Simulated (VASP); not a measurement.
All values below come from PBE GGA, VASP's PBE PAW potentials (set 64) (plane waves; VASP).

VASP ran on this input.

### INCAR
```
SYSTEM=PtSe2
PREC=Accurate; ENCUT=480; LREAL=.FALSE.
LASPH=.TRUE.
EDIFF=1E-6; NELM=100; ALGO=Normal
LMAXMIX=6
ISMEAR=0; SIGMA=0.05
GGA=PE
IBRION=2; NSW=60; ISIF=3
EDIFFG=-0.02
LWAVE=.FALSE.; LCHARG=.FALSE.
```

File KPOINTS:
```
Regular mesh
0
gamma
  6 6 4
0 0 0
```

POSCAR:
```
PtSe2
1
    3.7703736737     0.0000000000    -0.0000000000
   -1.8851868368     3.2652394940    -0.0000000000
    0.0000000000    -0.0000000000     5.7763825252
Pt Se
1 2
Direct
  0.0000000000   1.0000000000   1.0000000000
  0.6666670000   0.3333330000   0.7757441340
  0.3333330000   0.6666670000   0.2242558660
```

POTCAR, in this order: Pt Se (PBE.64 set). Program: vasp_std.

What VASP printed:

File OUTCAR:
```
 ion  position               nearest neighbor table
   1  0.000  0.000  0.000-   2 2.53   3 2.53   2 2.53   3 2.53   2 2.53   3 2.53
   2  0.667  0.333  0.776-   1 2.53   1 2.53   1 2.53
   3  0.333  0.667  0.224-   1 2.53   1 2.53   1 2.53
  LATTYP: Found a hexagonal cell.
 ALAT       =     3.7703736737
 C/A-ratio  =     1.5320451035
 Subroutine PRICEL returns:
 Original cell was already a primitive cell.
 Subroutine GETGRP returns: Found 12 space group operations
The static configuration has the point symmetry D_3d.
The dynamic configuration has the point symmetry D_3d.
 Subroutine INISYM returns: Found 12 space group operations
 Subroutine IBZKPT returns following result:
 Found     24 irreducible k-points:

 Following reciprocal coordinates:
            Coordinates               Weight
  0.000000  0.000000  0.000000      1.000000
  0.166667  0.000000  0.000000      6.000000
  0.333333  0.000000  0.000000      6.000000
  0.500000  0.000000  0.000000      3.000000
  0.166667  0.166667  0.000000      6.000000
  0.333333  0.166667  0.000000     12.000000
  0.333333  0.333333  0.000000      2.000000
  0.000000  0.000000  0.250000      2.000000
  0.166667  0.000000  0.250000      6.000000
  0.000000  0.166667  0.250000      6.000000
  0.333333  0.000000  0.250000      6.000000
  0.000000  0.333333  0.250000      6.000000
  0.500000  0.000000  0.250000      6.000000
  0.166667  0.166667  0.250000     12.000000
  0.333333  0.166667  0.250000     12.000000
 -0.166667  0.500000  0.250000     12.000000
  0.333333  0.333333  0.250000      4.000000
  0.000000  0.000000  0.500000      1.000000
  0.166667  0.000000  0.500000      6.000000
  0.333333  0.000000  0.500000      6.000000
  0.500000  0.000000  0.500000      3.000000
  0.166667  0.166667  0.500000      6.000000
  0.333333  0.166667  0.500000     12.000000
  0.333333  0.333333  0.500000      2.000000
   k-points           NKPTS =     24   k-points in BZ     NKDIM =     24   number of bands    NBANDS=     15
   number of dos      NEDOS =    301   number of ions     NIONS =      3
   total plane-waves  NPLWV =  32928
   dimension x,y,z NGX =    28 NGY =   28 NGZ =   42
   dimension x,y,z NGXF=    56 NGYF=   56 NGZF=   84
   ions per type =               1   2
   PREC   = accura    normal or accurate (medium, high low for compatibility)
   ISTART =      0    job   : 0-new  1-cont  2-samecut
   ICHARG =      2    charge: 1-file 2-atom 10-const
   ISPIN  =      1    spin polarized calculation?
   LNONCOLLINEAR =      F non collinear calculations
   LSORBIT =      F    spin-orbit coupling
   INIWAV =      1    electr: 0-lowe 1-rand  2-diag
   ENCUT  =  480.0 eV  35.28 Ry    5.94 a.u.   6.74  6.74 10.32*2*pi/ulx,y,z
   NELM   =    100;   NELMIN=  2; NELMDL= -5     # of ELM steps
   EDIFF  = 0.1E-05   stopping-criterion for ELM
   LREAL  =      F    real-space projection
   NLSPLINE    = F    spline interpolate recip. space projectors
   LMAXMIX     =    6 max onsite mixed and CHGCAR
   VOSKOWN=      0    Vosko Wilk Nusair interpolation
   EDIFFG = -.2E-01   stopping-criterion for IOM
   NSW    =     60    number of steps for IOM
   NBLOCK =      1;   KBLOCK =     60    inner block; outer block
   IBRION =      2    ionic relax: 0-MD 1-quasi-New 2-CG
   NFREE  =      1    steps in history (QN), initial steepest desc. (CG)
   ISIF   =      3    stress and relaxation
   ISYM   =      2    0-nonsym 1-usesym 2-fastsym
   TEIN   =    0.0    initial temperature
   TEBEG  =    0.0;   TEEND  =   0.0 temperature during run
   SMASS  =  -3.00    Nose mass-parameter (am)
   PSTRESS=    0.0 pullay stress
   NELECT =      22.0000    total number of electrons
   EFERMI =   0.00;   METHOD = LEGACY
...
```

### OSZICAR
```
...
DAV:   7    -0.142963261831E+02   -0.69570E-06   -0.27286E-06   658   0.154E-02
  15 F= -.14296326E+02 E0= -.14296326E+02  d E =-.712595E-03
       N       E                     dE             d eps       ncg     rms          rms(c)
DAV:   1    -0.143188465677E+02   -0.22521E-01   -0.10990E+00   720   0.747E+00    0.931E-01
DAV:   2    -0.143016219603E+02    0.17225E-01   -0.10729E-01   769   0.339E+00    0.453E-01
DAV:   3    -0.142980014382E+02    0.36205E-02   -0.71316E-03   825   0.951E-01    0.178E-01
DAV:   4    -0.142969709866E+02    0.10305E-02   -0.67993E-03   741   0.467E-01    0.791E-02
DAV:   5    -0.142969765998E+02   -0.56131E-05   -0.39154E-04   825   0.153E-01    0.486E-02
DAV:   6    -0.142969856464E+02   -0.90466E-05   -0.64626E-05   867   0.797E-02    0.171E-02
DAV:   7    -0.142969881936E+02   -0.25472E-05   -0.11223E-05   839   0.308E-02    0.381E-03
DAV:   8    -0.142969890809E+02   -0.88736E-06   -0.13326E-06   700   0.903E-03
  16 F= -.14296989E+02 E0= -.14296989E+02  d E =-.137549E-02
       N       E                     dE             d eps       ncg     rms          rms(c)
DAV:   1    -0.143820131836E+02   -0.85025E-01   -0.43042E+00   720   0.148E+01    0.187E+00
DAV:   2    -0.143155818157E+02    0.66431E-01   -0.41178E-01   776   0.664E+00    0.896E-01
DAV:   3    -0.143018021644E+02    0.13780E-01   -0.26552E-02   846   0.183E+00    0.362E-01
DAV:   4    -0.142975465227E+02    0.42556E-02   -0.26790E-02   741   0.921E-01    0.157E-01
DAV:   5    -0.142975862229E+02   -0.39700E-04   -0.14784E-03   832   0.295E-01    0.963E-02
DAV:   6    -0.142976253512E+02   -0.39128E-04   -0.26710E-04   804   0.159E-01    0.327E-02
DAV:   7    -0.142976352703E+02   -0.99191E-05   -0.43266E-05   846   0.611E-02    0.780E-03
DAV:   8    -0.142976393325E+02   -0.40622E-05   -0.62563E-06   881   0.184E-02    0.442E-03
DAV:   9    -0.142976397039E+02   -0.37135E-06   -0.62201E-07   633   0.513E-03
  17 F= -.14297640E+02 E0= -.14297640E+02  d E =-.202612E-02
       N       E                     dE             d eps       ncg     rms          rms(c)
DAV:   1    -0.143016412508E+02   -0.40019E-02   -0.10758E-01   734   0.252E+00    0.344E-01
DAV:   2    -0.142988761631E+02    0.27651E-02   -0.15047E-02   748   0.132E+00    0.178E-01
DAV:   3    -0.142983378184E+02    0.53834E-03   -0.10779E-03   811   0.377E-01    0.652E-02
DAV:   4    -0.142982016786E+02    0.13614E-03   -0.98163E-04   769   0.171E-01    0.302E-02
DAV:   5    -0.142981965506E+02    0.51280E-05   -0.48410E-05   804   0.574E-02    0.208E-02
DAV:   6    -0.142981984538E+02   -0.19033E-05   -0.56729E-06   825   0.216E-02    0.574E-03
DAV:   7    -0.142981989594E+02   -0.50552E-06   -0.10369E-06   585   0.799E-03
  18 F= -.14298199E+02 E0= -.14298199E+02  d E =-.559255E-03
       N       E                     dE             d eps       ncg     rms          rms(c)
DAV:   1    -0.143298876794E+02   -0.31689E-01   -0.95770E-01   720   0.753E+00    0.103E+00
DAV:   2    -0.143053770669E+02    0.24511E-01   -0.13301E-01   755   0.392E+00    0.538E-01
DAV:   3    -0.143005921349E+02    0.47849E-02   -0.95211E-03   783   0.112E+00    0.201E-01
DAV:   4    -0.142993583495E+02    0.12338E-02   -0.90566E-03   769   0.518E-01    0.912E-02
DAV:   5    -0.142993128393E+02    0.45510E-04   -0.49134E-04   790   0.179E-01    0.620E-02
DAV:   6    -0.142993289472E+02   -0.16108E-04   -0.57275E-05   825   0.729E-02    0.159E-02
DAV:   7    -0.142993339480E+02   -0.50008E-05   -0.93335E-06   804   0.234E-02    0.481E-03
DAV:   8    -0.142993353558E+02   -0.14079E-05   -0.16397E-06   703   0.955E-03    0.180E-03
DAV:   9    -0.142993354725E+02   -0.11666E-06   -0.15539E-07   563   0.312E-03
  19 F= -.14299335E+02 E0= -.14299335E+02  d E =-.169577E-02
       N       E                     dE             d eps       ncg     rms          rms(c)
DAV:   1    -0.144180268166E+02   -0.11869E+00   -0.37339E+00   720   0.149E+01    0.207E+00
DAV:   2    -0.143233567785E+02    0.94670E-01   -0.51337E-01   755   0.771E+00    0.108E+00
DAV:   3    -0.143046694181E+02    0.18687E-01   -0.36928E-02   783   0.220E+00    0.416E-01
DAV:   4    -0.142995684748E+02    0.51009E-02   -0.36067E-02   762   0.103E+00    0.181E-01
DAV:   5    -0.142994430811E+02    0.12539E-03   -0.21164E-03   776   0.362E-01    0.123E-01
DAV:   6    -0.142994883093E+02   -0.45228E-04   -0.27875E-04   846   0.165E-01    0.274E-02
DAV:   7    -0.142995075392E+02   -0.19230E-04   -0.37945E-05   804   0.458E-02    0.974E-03
DAV:   8    -0.142995142163E+02   -0.66771E-05   -0.79008E-06   825   0.197E-02    0.363E-03
DAV:   9    -0.142995146024E+02   -0.38610E-06   -0.37607E-07   704   0.494E-03
  20 F= -.14299515E+02 E0= -.14299515E+02  d E =-.187490E-02
       N       E                     dE             d eps       ncg     rms          rms(c)
DAV:   1    -0.143223566358E+02   -0.22842E-01   -0.70798E-01   720   0.644E+00    0.875E-01
DAV:   2    -0.143042666626E+02    0.18090E-01   -0.99046E-02   741   0.339E+00    0.450E-01
DAV:   3    -0.143006594320E+02    0.36072E-02   -0.72607E-03   769   0.984E-01    0.159E-01
DAV:   4    -0.142998009759E+02    0.85846E-03   -0.64660E-03   776   0.437E-01    0.781E-02
DAV:   5    -0.142997694489E+02    0.31527E-04   -0.27032E-04   818   0.139E-01    0.553E-02
DAV:   6    -0.142997859831E+02   -0.16534E-04   -0.37734E-05   825   0.485E-02    0.156E-02
DAV:   7    -0.142997909038E+02   -0.49208E-05   -0.78402E-06   853   0.211E-02    0.466E-03
DAV:   8    -0.142997917591E+02   -0.85530E-06   -0.12051E-06   678   0.898E-03
  21 F= -.14299792E+02 E0= -.14299792E+02  d E =-.215206E-02
       N       E                     dE             d eps       ncg     rms          rms(c)
DAV:   1    -0.143000552691E+02   -0.26437E-03   -0.82836E-03   734   0.698E-01    0.957E-02
DAV:   2    -0.142998417397E+02    0.21353E-03   -0.11675E-03   769   0.366E-01    0.494E-02
DAV:   3    -0.142997997439E+02    0.41996E-04   -0.85965E-05   776   0.106E-01    0.176E-02
DAV:   4    -0.142997900399E+02    0.97040E-05   -0.77437E-05   783   0.479E-02    0.848E-03
DAV:   5    -0.142997896756E+02    0.36430E-06   -0.34290E-06   786   0.155E-02
  22 F= -.14299790E+02 E0= -.14299790E+02  d E =-.214997E-02
       N       E                     dE             d eps       ncg     rms          rms(c)
DAV:   1    -0.142998727073E+02   -0.82667E-04   -0.10959E-03   783   0.285E-01    0.430E-02
DAV:   2    -0.142998414172E+02    0.31290E-04   -0.14304E-04   741   0.129E-01    0.226E-02
DAV:   3    -0.142998352824E+02    0.61348E-05   -0.13449E-05   825   0.396E-02    0.103E-02
DAV:   4    -0.142998342827E+02    0.99972E-06   -0.83017E-06   783   0.177E-02
  23 F= -.14299834E+02 E0= -.14299834E+02  d E =-.446072E-04
       N       E                     dE             d eps       ncg     rms          rms(c)
DAV:   1    -0.143000318466E+02   -0.19656E-03   -0.46817E-03   776   0.586E-01    0.889E-02
DAV:   2    -0.142998974963E+02    0.13435E-03   -0.60219E-04   748   0.264E-01    0.466E-02
DAV:   3    -0.142998697523E+02    0.27744E-04   -0.57370E-05   790   0.811E-02    0.216E-02
DAV:   4    -0.142998637879E+02    0.59644E-05   -0.36661E-05   790   0.374E-02    0.922E-03
DAV:   5    -0.142998640419E+02   -0.25399E-06   -0.17966E-06   572   0.124E-02
  24 F= -.14299864E+02 E0= -.14299864E+02  d E =-.743663E-04
       N       E                     dE             d eps       ncg     rms          rms(c)
DAV:   1    -0.142998740321E+02   -0.10244E-04   -0.22118E-04   769   0.126E-01    0.199E-02
DAV:   2    -0.142998674056E+02    0.66265E-05   -0.28798E-05   762   0.574E-02    0.103E-02
DAV:   3    -0.142998657820E+02    0.16236E-05   -0.27527E-06   630   0.179E-02    0.469E-03
DAV:   4    -0.142998651129E+02    0.66912E-06   -0.18015E-06   367   0.850E-03
  25 F= -.14299865E+02 E0= -.14299865E+02  d E =-.754373E-04
```

OUTCAR:
```
------------------------ aborting loop because EDIFF is reached ----------------------------------------
  FORCE on cell =-STRESS in cart. coord.  units (eV):
  Direction    XX          YY          ZZ          XY          YZ          ZX
  --------------------------------------------------------------------------------------
  Total       -0.0038578     -0.0038578      0.0518920     -0.0000000     -0.0000000     -0.0000000
  in kB       -0.0807943     -0.0807944      1.0867760     -0.0000000     -0.0000000     -0.0000000
  external PRESSURE =       0.3083958 kB  Pullay stress =       0.0000000 kB
  volume of cell :       76.50
      direct lattice vectors                 reciprocal lattice vectors
     3.756720951 -0.000000000  0.000000000     0.266189587  0.153684625 -0.000000000
    -1.878360476  3.253415888 -0.000000000     0.000000000  0.307369250  0.000000000
     0.000000000 -0.000000000  6.259246565    -0.000000000 -0.000000000  0.159763638
 POSITION                                       TOTAL-FORCE (eV/Angst)
 -----------------------------------------------------------------------------------
      0.00000      0.00000      0.00000         0.000000      0.000000     -0.000000
      1.87836      1.08447      4.95717        -0.000000      0.000000     -0.008498
     -0.00000      2.16895      1.30207         0.000000     -0.000000      0.008498
 -----------------------------------------------------------------------------------
    total drift:                               -0.000000     -0.000000      0.000000
  FREE ENERGIE OF THE ION-ELECTRON SYSTEM (eV)
  ---------------------------------------------------
  free  energy   TOTEN  =       -14.2998651129 eV

  energy  without entropy=      -14.2998651129  energy(sigma->0) =      -14.29986511

 reached required accuracy - stopping structural energy minimisation
```
(Selected blocks of OUTCAR.)

**CONTCAR**
```
PtSe2
   1.00000000000000
     3.7567209514267557   -0.0000000000002217    0.0000000000000015
    -1.8783604756637522    3.2534158884262743   -0.0000000000000007
     0.0000000000000038   -0.0000000000000001    6.2592465650508089
  Pt              Se
     1     2
Direct
     0.0000000000000000    0.0000000000000000    0.0000000000000000
     0.6666669999999968    0.3333330000000032    0.7919759616222301
     0.3333330000000032    0.6666669999999968    0.2080240383777700
```

File OUTCAR:
```
 val. band max:        3.4516873896   @ k =   0.1667   0.0000   0.0000

 cond. band min:       4.5103705158   @ k =   0.0000   0.3333   0.2500


 Fermi energy:         3.6765559507

 k-point     1 :       0.0000    0.0000    0.0000
  band No.  band energies     occupation
      1     -10.8505      2.00000
      2      -8.9660      2.00000
      3      -2.0953      2.00000
      4      -1.9266      2.00000
      5      -1.9266      2.00000
      6       0.3209      2.00000
      7       0.3209      2.00000
      8       1.7387      2.00000
      9       3.0885      2.00000
     10       3.0885      2.00000
     11       3.3108      2.00000
     12       5.9656      0.00000
     13       5.9656      0.00000
     14       7.6058      0.00000
     15       8.5152      0.00000

 k-point     2 :       0.1667    0.0000    0.0000
  band No.  band energies     occupation
      1     -10.5716      2.00000
      2      -9.0042      2.00000
      3      -1.9119      2.00000
      4      -1.7764      2.00000
      5      -1.7601      2.00000
      6      -0.1542      2.00000
      7       0.1533      2.00000
      8       1.1637      2.00000
      9       2.6847      2.00000
     10       2.9853      2.00000
     11       3.4517      2.00000
     12       4.8427      0.00000
     13       5.7222      0.00000
     14       8.9317      0.00000
     15       9.3904      0.00000

 k-point     3 :       0.3333    0.0000    0.0000
  band No.  band energies     occupation
      1      -9.8948      2.00000
      2      -9.1038      2.00000
      3      -2.1463      2.00000
      4      -1.4952      2.00000
      5      -1.2914      2.00000
      6      -0.7783      2.00000
      7       0.1964      2.00000
      8       0.8384      2.00000
      9       1.7596      2.00000
     10       2.1950      2.00000
     11       2.4442      2.00000
     12       5.0099      0.00000
     13       5.7654      0.00000
     14       8.2881      0.00000
     15      10.0025      0.00000
...
```

Energy and stress use the plane-wave basis of the starting cell. Without a dispersion term in the relaxation, distances and binding between the weakly bound layers, chains or molecules are unreliable, and so is what depends on them. Unless said otherwise, spin-orbit coupling is left out, though it shifts the bands of the heavy elements here.

The structure comes from a computed database's PtSe2 entry (P-3m1); how it stands against other phases isn't given here. This run relaxes it. Symmetry was kept, so distortions that lower it aren't found. The start is the result of an earlier pass.
